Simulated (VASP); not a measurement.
Computed with PBEsol GGA, VASP's PBE PAW potentials (set 64) (plane waves; VASP 6.6.1). For the first row: Settings: 520 eV cut-off, 7×7×7 Γ-centred mesh, Gaussian smearing of 0.050 eV, potentials Ag I.

```json
[
 {"system": "AgI (zinc blende)", "energy (eV/atom)": "-2.7273"},
 {"system": "Ag atom", "energy (eV/atom)": "-0.2313"},
 {"system": "I atom", "energy (eV/atom)": "-0.1704"}
]
```

Atoms are spin-polarised in a large box without symmetry, with the spin fixed by Hund's rule, and may not be in the lowest state of each functional; no zero-point energy is added.  Spin-orbit coupling is left out, which shifts such energies by up to tenths of an eV for the heavy elements here.

**Question.** What is the cohesive energy per atom of AgI?

**Answer.** The references average (1×(-0.2313) + 1×(-0.1704))/2 = -0.2009 eV, so the cohesive energy is -0.2009 − (-2.7273) = 2.526 eV/atom.
